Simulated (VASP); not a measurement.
Consider the following.

```
CELL_PARAMETERS angstrom
     -2.52548     4.70985     2.56527
      2.52548    -4.70985     2.56527
      2.52548     4.70985    -2.56527
ATOMIC_POSITIONS crystal
  Be 0.25000 0.25000 0.00000
  Be 0.75000 0.75000 0.00000
  Cl 0.61573 0.28446 0.90019
  Cl 0.38427 0.71554 0.09981
  Cl 0.88427 0.78446 0.66874
  Cl 0.11573 0.21554 0.33126
```

These are LDA (Ceperley-Alder, Perdew-Zunger), VASP's LDA PAW potentials (set 64) (plane waves; VASP 6.6.1) values and carry that method's errors. Numerical set-up: 400 eV cut-off, 7×7×7 Γ-centred mesh, tetrahedra with Blöchl corrections, potentials Be Cl.

The cores are frozen, which limits the accuracy of field gradients.

Question: Give the principal components of the electric field gradient (V/Å²) and the asymmetry η at each nucleus.

Answer: 
```csv
atom,Vxx,Vyy,Vzz,η
Be1,0.3,0.3,-0.6,0.05
Be2,0.3,0.3,-0.6,0.05
Cl3,49.9,49.3,-99.2,0.01
Cl4,49.9,49.3,-99.2,0.01
Cl5,49.9,49.3,-99.2,0.01
Cl6,49.9,49.3,-99.2,0.01
```

The structure comes from a computed database's BeCl2 entry (Ibam). It was relaxed first, which changed the volume by -13 %.
